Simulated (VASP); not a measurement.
Method: PBE GGA, VASP's PBE PAW potentials (set 64) (plane waves; VASP 6.6.1).

VASP ran on this input.

File POSCAR:
```
PbI2
15.3416730
  0.1524749377  -0.2640943501   0.0000000000
  0.1524749377   0.2640943501   0.0000000000
  0.0000000000   0.0000000000   0.4999999959
Pb I
1 2
direct
  0.0000000000   0.0000000000   0.0000000000
  0.3333330000   0.6666670000   0.2424428364
  0.6666670000   0.3333330000   0.7575571636
```

**INCAR**
```
# general
SYSTEM   =  PbI2
PREC     =  Accurate
ENCUT    =  400   # plane-wave cut-off (eV)
LREAL    =  .FALSE.   # projection in real space or not
LASPH    =  .TRUE.   # aspherical one-centre terms

# electronic loop
EDIFF    =  1E-7
NELM     =  100
ALGO     =  Normal   # blocked Davidson
LMAXMIX  =  4

# smearing
ISMEAR   =  -5   # tetrahedra, Bloechl

# functional
GGA      =  PE   # PBE

# ions
ISIF     =  2

# output
LWAVE    =  .FALSE.
LCHARG   =  .TRUE.
LORBIT   =  11   # lm-projected
NEDOS    =  601

# other
LEFG     =  .TRUE.
```

### KPOINTS
```
Automatic mesh
0
Gamma
6 6 4
0 0 0
```

POTCAR, in this order: Pb_d I (PBE.64 set). Program: vasp_std.

What VASP printed:

OSZICAR:
```
       N       E                     dE             d eps       ncg     rms          rms(c)
DAV:   1     0.213997843678E+03    0.21400E+03   -0.10080E+04   872   0.108E+03
DAV:   2     0.108885972057E+02   -0.20311E+03   -0.19904E+03  1048   0.300E+02
DAV:   3    -0.819507225198E+01   -0.19084E+02   -0.18955E+02  1068   0.998E+01
DAV:   4    -0.884234092967E+01   -0.64727E+00   -0.64639E+00  1200   0.245E+01
DAV:   5    -0.885215272925E+01   -0.98118E-02   -0.98114E-02  1042   0.236E+00    0.315E+00
DAV:   6    -0.862521891937E+01    0.22693E+00   -0.57434E-01  1070   0.522E+00    0.213E+00
DAV:   7    -0.861764800649E+01    0.75709E-02   -0.21545E-01  1042   0.237E+00    0.111E+00
DAV:   8    -0.862076898288E+01   -0.31210E-02   -0.27171E-02   896   0.157E+00    0.224E-01
DAV:   9    -0.862070274682E+01    0.66236E-04   -0.42720E-03   932   0.525E-01    0.961E-02
DAV:  10    -0.862086503281E+01   -0.16229E-03   -0.50533E-04   922   0.180E-01    0.330E-02
DAV:  11    -0.862089570095E+01   -0.30668E-04   -0.72215E-05   968   0.506E-02    0.136E-02
DAV:  12    -0.862089589528E+01   -0.19433E-06   -0.14985E-05  1042   0.229E-02    0.548E-03
DAV:  13    -0.862089609541E+01   -0.20012E-06   -0.13576E-06   932   0.638E-03    0.318E-03
DAV:  14    -0.862089607819E+01    0.17216E-07   -0.35635E-07   762   0.385E-03
   1 F= -.86208961E+01 E0= -.86208961E+01  d E =0.000000E+00
```

### OUTCAR
```
------------------------ aborting loop because EDIFF is reached ----------------------------------------
  FORCE on cell =-STRESS in cart. coord.  units (eV):
  Direction    XX          YY          ZZ          XY          YZ          ZX
  --------------------------------------------------------------------------------------
  Total       -0.0527469     -0.0527469     -0.0272297      0.0000000      0.0000000     -0.0000000
  in kB       -0.5812080     -0.5812081     -0.3000388      0.0000000      0.0000000     -0.0000000
  external PRESSURE =      -0.4874850 kB  Pullay stress =       0.0000000 kB
  volume of cell :      145.40
      direct lattice vectors                 reciprocal lattice vectors
     2.339220635 -4.051649160  0.000000000     0.213746404 -0.123406539  0.000000000
     2.339220635  4.051649160  0.000000000     0.213746404  0.123406539  0.000000000
     0.000000000  0.000000000  7.670836437     0.000000000  0.000000000  0.130363880
  FREE ENERGIE OF THE ION-ELECTRON SYSTEM (eV)
  ---------------------------------------------------
  free  energy   TOTEN  =        -8.6208960782 eV

  energy  without entropy=       -8.6208960782  energy(sigma->0) =       -8.62089608

 total charge

# of ion       s       p       d       tot
------------------------------------------
    1        1.498   0.463   9.835  11.796
    2        1.512   2.765   0.009   4.286
    3        1.512   2.765   0.009   4.286
--------------------------------------------------
tot          4.522   5.993   9.852  20.367

 Electric field gradients after diagonalization (V/A^2)
 (convention: |V_zz| > |V_xx| > |V_yy|)
----------------------------------------------------------------------
 ion       V_xx      V_yy      V_zz     asymmetry (V_yy - V_xx)/ V_zz
----------------------------------------------------------------------
   1      -9.932    -9.928    19.859       0.000
   2       4.201     4.201    -8.402       0.000
   3       4.201     4.201    -8.402       0.000
```
(Selected blocks of OUTCAR.)

### OUTCAR
```
 val. band max:        1.1601970671   @ k =   0.1667  -0.0000   0.2500

 cond. band min:       3.5810529569   @ k =   0.0000   0.0000   0.5000


 Fermi energy:         1.1618733697

 k-point     1 :       0.0000    0.0000    0.0000
  band No.  band energies     occupation
      1     -14.7594      2.00000
      2     -14.7594      2.00000
      3     -14.7545      2.00000
      4     -14.7460      2.00000
      5     -14.7460      2.00000
      6     -10.4666      2.00000
      7      -9.9351      2.00000
      8      -5.3957      2.00000
      9       0.4210      2.00000
     10       0.4210      2.00000
     11       0.4610      2.00000
     12       0.5980      2.00000
     13       0.5986      2.00000
     14       0.5986      2.00000
     15       3.7268      0.00000
     16       4.6125      0.00000
     17       4.6125      0.00000
     18       7.2833      0.00000

 k-point     2 :       0.1667   -0.0000    0.0000
  band No.  band energies     occupation
      1     -14.7667      2.00000
      2     -14.7576      2.00000
      3     -14.7524      2.00000
      4     -14.7468      2.00000
      5     -14.7443      2.00000
      6     -10.3643      2.00000
      7      -9.8880      2.00000
      8      -5.4977      2.00000
      9      -0.4737      2.00000
     10       0.0523      2.00000
     11       0.0962      2.00000
     12       0.6392      2.00000
     13       0.6860      2.00000
     14       1.0843      2.00000
     15       4.1257      0.00000
     16       4.5977      0.00000
     17       4.8132      0.00000
     18       7.8932      0.00000

 k-point     3 :       0.3333   -0.0000    0.0000
  band No.  band energies     occupation
      1     -14.7816      2.00000
      2     -14.7564      2.00000
      3     -14.7516      2.00000
      4     -14.7443      2.00000
      5     -14.7387      2.00000
      6     -10.1199      2.00000
      7      -9.8100      2.00000
      8      -5.7564      2.00000
      9      -1.1202      2.00000
...
```

Without a dispersion term in the relaxation, distances and binding between the weakly bound layers, chains or molecules are unreliable, and so is what depends on them. Unless said otherwise, spin-orbit coupling is left out, though it shifts the bands of the heavy elements here.

The compound is PbI2 in the 1T layered structure. It was relaxed first, which changed the volume by +16 %.
